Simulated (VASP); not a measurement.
A cell of SnO (litharge) near equilibrium:

```
SnO
1.0
    3.86779     0.00000     0.00000
    0.00000     3.86779     0.00000
    0.00000     0.00000     5.05264
Sn O
2 2
Cartesian
  1.93390   0.00000   3.88964
  3.86779   1.93390   1.16300
  1.93390   1.93390   5.05264
  0.00000   3.86779   5.05264
```

Computed with PBE GGA, VASP's PBE PAW potentials (set 64) (plane waves; VASP).

Without a dispersion term in the relaxation, distances and binding between the weakly bound layers, chains or molecules are unreliable, and so is what depends on them. Unless said otherwise, spin-orbit coupling is left out, though it shifts the bands of the heavy elements here.

```tsv
run	ΔE (meV/atom)	σxx	σyy	σzz	largest shear component, with its sign (GPa)	largest force (eV/Å)	gap (eV)
as it is	0.0	-0.04	-0.04	-0.08	0.00	0.000	0.46
after one change	0.4	-0.03	-0.03	-0.07	0.74	0.000	0.45
```
Stress is in GPa, positive when the cell is compressed; gaps are those on the k-mesh, and 0.00 means metallic.

### Question
What was changed between the two runs?
A. uniaxial strain of -0.5 % along x
B. uniaxial strain of +3.0 % along y with the ions relaxed
C. shear strain γ_xy = -1.0 %
D. isotropic strain of +0.5 %

### Answer
C, shear strain γ_xy = -1.0 %

The compound is SnO in the litharge structure.
